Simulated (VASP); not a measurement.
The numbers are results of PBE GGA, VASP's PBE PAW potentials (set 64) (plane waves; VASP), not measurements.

A VASP calculation is set up with these files.

INCAR:
```
# general
SYSTEM =Al3Ga5N8
PREC   =Accurate
ENCUT  =500
LREAL  =Auto
LASPH  =.TRUE.

# electronic loop
EDIFF  =1E-6
NELM   =100
ALGO   =Normal
LMAXMIX=4

# smearing
ISMEAR =0
SIGMA  =0.05

# functional
GGA    =PE

# ions
IBRION =2
NSW    =60
ISIF   =3
EDIFFG =-0.02

# output
LWAVE  =.FALSE.
LCHARG =.FALSE.
```

KPOINTS:
```
Automatic mesh
0
Gamma
4 4 4
0 0 0
```

**POSCAR**
```
Al3Ga5N8
1.0
  3.1794884192  -5.5119253188   0.0018474424
  3.1837236290   5.5143705186   0.0000000002
  0.0014896238  -0.0008600346   5.1668908911
Ga Al N
5 3 8
Cart
  1.5815399726  -0.9159231450   2.5961043345
  3.1758382261   1.8454821501   2.5961043346
  3.1866910613  -3.6779676121   2.5956053011
  3.1878053300  -1.8304435232   0.0110175485
  4.7709752329   0.9116869052   0.0110175486
  1.5942289474   0.9176950889   0.0090355800
  3.1773174603   3.6799419391   0.0098440283
  4.7815695887  -0.9225240526   2.5967118128
  1.5528883818  -0.8992365026   4.5803318780
  1.5950564350   0.9172173384   1.9120414946
  3.1470613727   1.8619518313   4.5803318781
  3.1469326643   3.6974846071   1.9239039561
  3.2172796297  -3.6956279285   4.5674825286
  3.2172406703  -1.8130113723   1.9887364310
  4.8131668697  -0.9407667498   4.5053565849
  4.7705962167   0.8774790810   1.9887364311
```

POTCAR, in this order: Ga_d Al N (PBE.64 set). Program: vasp_std.

The resulting files:

OSZICAR:
```
       N       E                     dE             d eps       ncg     rms          rms(c)
DAV:   1     0.146706261379E+04    0.14671E+04   -0.47930E+04  3612   0.264E+03
DAV:   2     0.240952334890E+03   -0.12261E+04   -0.11723E+04  3432   0.770E+02
DAV:   3    -0.897739866890E+02   -0.33073E+03   -0.31652E+03  4160   0.249E+02
DAV:   4    -0.121081935803E+03   -0.31308E+02   -0.31049E+02  3968   0.822E+01
DAV:   5    -0.122682867720E+03   -0.16009E+01   -0.15951E+01  4664   0.196E+01    0.227E+01
DAV:   6    -0.104798081637E+03    0.17885E+02   -0.69989E+01  6168   0.647E+01    0.678E+00
DAV:   7    -0.105504572865E+03   -0.70649E+00   -0.96974E+00  3820   0.136E+01    0.549E+00
DAV:   8    -0.105491114654E+03    0.13458E-01   -0.13608E+00  4720   0.124E+01    0.152E+00
DAV:   9    -0.105421870075E+03    0.69245E-01   -0.38728E-01  5232   0.777E+00    0.618E-01
DAV:  10    -0.105423403292E+03   -0.15332E-02   -0.47598E-02  4268   0.154E+00    0.248E-01
DAV:  11    -0.105424169212E+03   -0.76592E-03   -0.70370E-03  4792   0.132E+00    0.603E-02
DAV:  12    -0.105424392177E+03   -0.22296E-03   -0.16869E-03  4432   0.629E-01    0.302E-02
DAV:  13    -0.105424453085E+03   -0.60908E-04   -0.62530E-04  4512   0.176E-01    0.237E-02
DAV:  14    -0.105424462027E+03   -0.89422E-05   -0.34666E-05  4540   0.123E-01    0.160E-02
DAV:  15    -0.105424464647E+03   -0.26199E-05   -0.18707E-05  4864   0.849E-02    0.460E-03
DAV:  16    -0.105424465677E+03   -0.10298E-05   -0.12159E-05  3804   0.282E-02    0.284E-03
DAV:  17    -0.105424465875E+03   -0.19861E-06   -0.17212E-06  2332   0.166E-02
   1 F= -.10542447E+03 E0= -.10542447E+03  d E =-.105424E+03
       N       E                     dE             d eps       ncg     rms          rms(c)
DAV:   1    -0.105424518774E+03   -0.53097E-04   -0.19516E-02  4224   0.798E-01    0.626E-02
DAV:   2    -0.105424560890E+03   -0.42116E-04   -0.12796E-03  4400   0.323E-01    0.259E-02
DAV:   3    -0.105424558658E+03    0.22316E-05   -0.16535E-04  4576   0.685E-02    0.130E-02
DAV:   4    -0.105424554465E+03    0.41935E-05   -0.11373E-05  4936   0.586E-02    0.435E-03
DAV:   5    -0.105424554309E+03    0.15547E-06   -0.67067E-06  3120   0.197E-02
   2 F= -.10542455E+03 E0= -.10542455E+03  d E =-.884340E-04
```

OUTCAR:
```
------------------------ aborting loop because EDIFF is reached ----------------------------------------
  FORCE on cell =-STRESS in cart. coord.  units (eV):
  Direction    XX          YY          ZZ          XY          YZ          ZX
  --------------------------------------------------------------------------------------
  Total       -0.0910917     -0.0953325     -0.0444473     -0.0036726     -0.0000474      0.0000823
  in kB       -0.8049054     -0.8423776     -0.3927457     -0.0324520     -0.0004190      0.0007274
  external PRESSURE =      -0.6800096 kB  Pullay stress =       0.0000000 kB
  volume of cell :      181.32
      direct lattice vectors                 reciprocal lattice vectors
     3.179792365 -5.512585648  0.002051502     0.157171303 -0.090742904 -0.000067135
     3.184143518  5.515097788  0.000000000     0.157099701  0.090618884 -0.000033567
     0.001655390 -0.000955740  5.167311595    -0.000062399  0.000036026  0.193524257
 POSITION                                       TOTAL-FORCE (eV/Angst)
 -----------------------------------------------------------------------------------
      1.58166     -0.91619      2.59708        -0.002598      0.004730     -0.003832
      3.17634      1.84587      2.59708        -0.005395     -0.000115     -0.003832
      3.18693     -3.67835      2.59702         0.002128     -0.001229      0.005186
      3.18822     -1.83057      0.01204         0.003550     -0.001852      0.007042
      4.77150      0.91176      0.01204         0.003379     -0.002149      0.007042
      1.59481      0.91760      0.00833        -0.001877      0.001084     -0.000384
      3.17775      3.68042      0.00858         0.000034     -0.000020     -0.004901
      4.78241     -0.92277      2.59671        -0.003413      0.001970     -0.006354
      1.55336     -0.89920      4.58076         0.003853     -0.003199     -0.000999
      1.59514      0.91741      1.91165         0.000093     -0.000054     -0.001189
      3.14748      1.86189      4.58076         0.004697     -0.001737     -0.000999
      3.14709      3.69812      1.92362         0.002163     -0.001249     -0.009961
      3.21775     -3.69614      4.56813        -0.001262      0.000728      0.006576
      3.21749     -1.81340      1.98879        -0.001825      0.000534      0.005956
      4.81394     -0.94097      4.50558        -0.002152      0.001242     -0.005307
      4.77126      0.87782      1.98879        -0.001375      0.001314      0.005956
 -----------------------------------------------------------------------------------
    total drift:                                0.000614      0.003058     -0.018466
  FREE ENERGIE OF THE ION-ELECTRON SYSTEM (eV)
  ---------------------------------------------------
  free  energy   TOTEN  =      -105.4245543094 eV

  energy  without entropy=     -105.4245543094  energy(sigma->0) =     -105.42455431

 reached required accuracy - stopping structural energy minimisation
```
(Selected blocks of OUTCAR.)

CONTCAR:
```
Al3Ga5N8
   1.00000000000000
     3.1797923653986158   -5.5125856484850679    0.0020515015800764
     3.1841435183584781    5.5150977881064227    0.0000000002209407
     0.0016553903686700   -0.0009557399631849    5.1673115945394867
  Ga              Al              N
     5     3     8
Direct
     0.3315555838376630    0.1653678679484940    0.5024664540626721
     0.3315555838376630    0.6661857158891670    0.5024664540626721
     0.8345032520190158    0.1672506260095068    0.5022541700158262
     0.6672067633308192    0.3349832544791677    0.0020647179034395
     0.6672067633308192    0.8322235087516568    0.0020647179034395
     0.1673917483300901    0.3336958742150495    0.0015458196157905
     0.1654795788492074    0.8327392894246085    0.0015949793530666
     0.8352188473973579    0.6676084236986779    0.5021948892048214
     0.3254322543105142    0.1623945740718309    0.8863581394060568
     0.1673341555343978    0.3336670777671989    0.3698840752670483
     0.3254322543105142    0.6630356801386795    0.8863581394060568
     0.1589257910483420    0.8294623954741713    0.3722039781271547
     0.8408298846080373    0.1704139423040212    0.8837106932355026
     0.6701159552736399    0.3410716484407820    0.3846138950165862
     0.8416976286082865    0.6708478142541449    0.8716049822032746
     0.6701159552736399    0.8290443069328597    0.3846138950165862
```

**OUTCAR**
```
 val. band max:        5.2985464072   @ k =   0.0000   0.0000   0.0000

 cond. band min:       7.8514372538   @ k =   0.0000   0.0000   0.0000


 Fermi energy:         5.5311486588

 k-point     1 :       0.0000    0.0000    0.0000
  band No.  band energies     occupation
      1     -10.1449      2.00000
      2      -9.2756      2.00000
      3      -9.1186      2.00000
      4      -9.1072      2.00000
      5      -9.1043      2.00000
      6      -8.8404      2.00000
      7      -8.7838      2.00000
      8      -8.7581      2.00000
      9      -7.8032      2.00000
     10      -7.8007      2.00000
     11      -7.7874      2.00000
     12      -7.7744      2.00000
     13      -7.7597      2.00000
     14      -7.7543      2.00000
     15      -7.7425      2.00000
     16      -7.7349      2.00000
     17      -7.6952      2.00000
     18      -7.6775      2.00000
     19      -7.6753      2.00000
     20      -7.6445      2.00000
     21      -7.6346      2.00000
     22      -7.6078      2.00000
     23      -7.5964      2.00000
     24      -7.5851      2.00000
     25      -7.5754      2.00000
     26      -7.5233      2.00000
     27      -6.9375      2.00000
     28      -6.8806      2.00000
     29      -6.6602      2.00000
     30      -6.5325      2.00000
     31      -6.2098      2.00000
     32      -6.1871      2.00000
     33      -6.1563      2.00000
     34      -1.2161      2.00000
     35      -0.8278      2.00000
     36      -0.6527      2.00000
     37      -0.3406      2.00000
     38       0.2623      2.00000
     39       0.5475      2.00000
     40       0.9671      2.00000
     41       1.4869      2.00000
     42       1.5559      2.00000
     43       1.6863      2.00000
     44       2.9219      2.00000
     45       2.9399      2.00000
     46       2.9524      2.00000
     47       3.2780      2.00000
     48       3.3227      2.00000
     49       3.3917      2.00000
     50       4.2617      2.00000
     51       4.3484      2.00000
...
```
